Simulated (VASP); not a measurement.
Level of theory: optB86b-vdW, VASP's PBE PAW potentials (set 64) (plane waves; VASP 6.6.1).

The input files of a VASP run:

INCAR:
```
AGGAC=0.0
ALGO=Normal
EDIFF=1E-6
EDIFFG=-0.01
ENCUT=520
GGA=MK
IBRION=2
ISIF=3
ISMEAR=1
LASPH=T
LCHARG=F
LMAXMIX=4
LREAL=F
LUSE_VDW=T
LWAVE=F
NELM=100
NSW=60
PARAM1=0.1234
PARAM2=1.0
PREC=Accurate
SIGMA=0.1
SYSTEM=VN
```

### POSCAR
```
VN
1
    0.0000000000     2.0700000000     2.0700000000
    2.0700000000     0.0000000000     2.0700000000
    2.0700000000     2.0700000000     0.0000000000
V N
1 1
Direct
  0.0000000000   0.0000000000   0.0000000000
  0.5000000000   0.5000000000   0.5000000000
```

KPOINTS:
```
Automatic mesh
0
Gamma
14 14 14
0 0 0
```

POTCAR, in this order: V_sv N (PBE.64 set). Program: vasp_std.

The run wrote:

**OUTCAR**
```
 ion  position               nearest neighbor table
   1  0.000  0.000  0.000-   2 2.07   2 2.07   2 2.07   2 2.07   2 2.07   2 2.07
   2  0.500  0.500  0.500-   1 2.07   1 2.07   1 2.07   1 2.07   1 2.07   1 2.07
  LATTYP: Found a face centered cubic cell.
 ALAT       =     4.1400000000
 Subroutine PRICEL returns:
 Original cell was already a primitive cell.
 Subroutine GETGRP returns: Found 48 space group operations
The static configuration has the point symmetry O_h .
The dynamic configuration has the point symmetry O_h .
 Subroutine INISYM returns: Found 48 space group operations
 Subroutine IBZKPT returns following result:
 Found    104 irreducible k-points:

 Following reciprocal coordinates:
            Coordinates               Weight
  0.000000  0.000000  0.000000      1.000000
  0.071429  0.000000  0.000000      8.000000
  0.142857  0.000000  0.000000      8.000000
  0.214286  0.000000  0.000000      8.000000
  0.285714  0.000000  0.000000      8.000000
  0.357143  0.000000  0.000000      8.000000
  0.428571  0.000000  0.000000      8.000000
  0.500000  0.000000  0.000000      4.000000
  0.071429  0.071429  0.000000      6.000000
...
```

File OSZICAR:
```
       N       E                     dE             d eps       ncg     rms          rms(c)
DAV:   1     0.150500407295E+03    0.15050E+03   -0.10023E+04  2704   0.157E+03
DAV:   2    -0.128286382169E+02   -0.16333E+03   -0.15829E+03  2904   0.424E+02
DAV:   3    -0.205050887496E+02   -0.76765E+01   -0.75714E+01  2977   0.936E+01
DAV:   4    -0.206168991386E+02   -0.11181E+00   -0.11168E+00  3044   0.111E+01
DAV:   5    -0.206180682138E+02   -0.11691E-02   -0.11690E-02  3079   0.109E+00    0.292E+01
DAV:   6    -0.165223394917E+02    0.40957E+01   -0.32881E+01  3395   0.729E+01    0.102E+01
DAV:   7    -0.154443801437E+02    0.10780E+01   -0.89773E+00  3161   0.377E+01    0.950E+00
DAV:   8    -0.153033436192E+02    0.14104E+00   -0.85614E-01  2901   0.138E+01    0.127E+00
DAV:   9    -0.152856747127E+02    0.17669E-01   -0.52206E-02  2858   0.341E+00    0.365E-01
DAV:  10    -0.152845584113E+02    0.11163E-02   -0.53096E-03  3209   0.959E-01    0.333E-01
DAV:  11    -0.152842765244E+02    0.28189E-03   -0.24425E-03  2734   0.668E-01    0.164E-01
DAV:  12    -0.152842184478E+02    0.58077E-04   -0.34000E-04  2729   0.267E-01    0.152E-02
DAV:  13    -0.152842203596E+02   -0.19117E-05   -0.39404E-06  2899   0.250E-02    0.113E-02
DAV:  14    -0.152842200326E+02    0.32697E-06   -0.89489E-07  1475   0.134E-02
   1 F= -.15284220E+02 E0= -.15284230E+02  d E =-.152842E+02
       N       E                     dE             d eps       ncg     rms          rms(c)
DAV:   1    -0.164199684923E+02   -0.11357E+01   -0.26475E+01  2714   0.805E+01    0.140E+01
DAV:   2    -0.154906143217E+02    0.92935E+00   -0.45538E+00  2714   0.347E+01    0.351E+00
DAV:   3    -0.153046027936E+02    0.18601E+00   -0.76034E-01  3104   0.104E+01    0.212E+00
DAV:   4    -0.152648872220E+02    0.39716E-01   -0.18427E-01  2899   0.646E+00    0.105E+00
DAV:   5    -0.152632339592E+02    0.16533E-02   -0.98260E-03  2714   0.158E+00    0.303E-01
DAV:   6    -0.152627895744E+02    0.44438E-03   -0.20988E-03  2819   0.594E-01    0.457E-02
DAV:   7    -0.152627846547E+02    0.49197E-05   -0.45895E-05  2965   0.893E-02    0.196E-02
DAV:   8    -0.152627825679E+02    0.20868E-05   -0.71290E-06  2864   0.411E-02    0.609E-03
DAV:   9    -0.152627828194E+02   -0.25154E-06   -0.51769E-07  1362   0.748E-03
   2 F= -.15262783E+02 E0= -.15262863E+02  d E =0.214372E-01
       N       E                     dE             d eps       ncg     rms          rms(c)
DAV:   1    -0.157561250729E+02   -0.49334E+00   -0.10127E+01  2704   0.520E+01    0.849E+00
DAV:   2    -0.154915615106E+02    0.26456E+00   -0.27276E+00  2717   0.257E+01    0.312E+00
DAV:   3    -0.153097000708E+02    0.18186E+00   -0.47282E-01  3085   0.898E+00    0.118E+00
DAV:   4    -0.153005636917E+02    0.91364E-02   -0.69185E-02  2794   0.280E+00    0.437E-01
DAV:   5    -0.152996314285E+02    0.93226E-03   -0.39309E-03  3179   0.707E-01    0.285E-01
DAV:   6    -0.152993272656E+02    0.30416E-03   -0.18132E-03  2833   0.581E-01    0.100E-01
DAV:   7    -0.152992885124E+02    0.38753E-04   -0.17322E-04  2769   0.215E-01    0.130E-02
DAV:   8    -0.152992889570E+02   -0.44456E-06   -0.52349E-06  2785   0.305E-02
   3 F= -.15299289E+02 E0= -.15299332E+02  d E =-.150689E-01
```

File OUTCAR:
```
------------------------ aborting loop because EDIFF is reached ----------------------------------------
  FORCE on cell =-STRESS in cart. coord.  units (eV):
  Direction    XX          YY          ZZ          XY          YZ          ZX
  --------------------------------------------------------------------------------------
  Total       -0.0197383     -0.0197383     -0.0197383      0.0000000      0.0000000      0.0000000
  in kB       -1.8353870     -1.8353870     -1.8353870      0.0000000      0.0000000      0.0000000
  external PRESSURE =      -1.8353870 kB  Pullay stress =       0.0000000 kB
  volume of cell :       17.23
      direct lattice vectors                 reciprocal lattice vectors
     0.000000000  2.050001510  2.050001510    -0.243902259  0.243902259  0.243902259
     2.050001510 -0.000000000  2.050001510     0.243902259 -0.243902259  0.243902259
     2.050001510  2.050001510  0.000000000     0.243902259  0.243902259 -0.243902259
  FREE ENERGIE OF THE ION-ELECTRON SYSTEM (eV)
  ---------------------------------------------------
  free  energy   TOTEN  =       -15.2992889570 eV

  energy  without entropy=      -15.2994185546  energy(sigma->0) =      -15.29933216

 reached required accuracy - stopping structural energy minimisation
```
(Selected blocks of OUTCAR.)

### CONTCAR
```
VN
   1.00000000000000
     0.0000000000000000    2.0500015102899902    2.0500015102899902
     2.0500015102899902   -0.0000000000000000    2.0500015102899902
     2.0500015102899902    2.0500015102899902    0.0000000000000000
  V               N
     1     1
Direct
     0.0000000000000000    0.0000000000000000    0.0000000000000000
     0.5000000000000000    0.5000000000000000    0.5000000000000000
```

Energy and stress use the plane-wave basis of the starting cell.

The compound is VN in the rock salt structure, which distorts at low temperature. This run relaxes it. Symmetry was kept, so distortions that lower it aren't found. The run is not spin-polarised, so no magnetic state was tried. VASP warned that the highest band is occupied, so more bands are needed.
